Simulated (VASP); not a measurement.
```
CELL_PARAMETERS angstrom
      4.04075     0.00000     0.00000
     -2.02038     3.49940     0.00000
      0.00000     0.00000    17.41580
ATOMIC_POSITIONS crystal
  In 0.33333 0.66667 0.33037
  In 0.66667 0.33333 0.66963
  In 0.66667 0.33333 0.83037
  In 0.33333 0.66667 0.16963
  Se 0.33333 0.66667 0.59717
  Se 0.66667 0.33333 0.40283
  Se 0.66667 0.33333 0.09717
  Se 0.33333 0.66667 0.90283
```

These are r2SCAN meta-GGA, VASP's PBE PAW potentials (set 64) (plane waves; VASP) values and carry that method's errors. Numerical set-up: 400 eV cut-off, 7×7×2 Γ-centred mesh, tetrahedra with Blöchl corrections, potentials In_d Se.

The cores are frozen, which limits the accuracy of field gradients.

**Question.** Give the principal components of the electric field gradient (V/Å²) and the asymmetry η at each nucleus.

**Answer.** 
```csv
atom,Vxx,Vyy,Vzz,η
In1,57.4,57.4,-114.8,0.00
In2,57.4,57.4,-114.8,0.00
In3,57.4,57.4,-114.8,0.00
In4,57.4,57.4,-114.8,0.00
Se5,36.7,36.7,-73.5,0.00
Se6,36.7,36.7,-73.5,0.00
Se7,36.7,36.7,-73.5,0.00
Se8,36.7,36.7,-73.5,0.00
```

The structure comes from a computed database's InSe entry (P6_3/mmc). It was relaxed first.
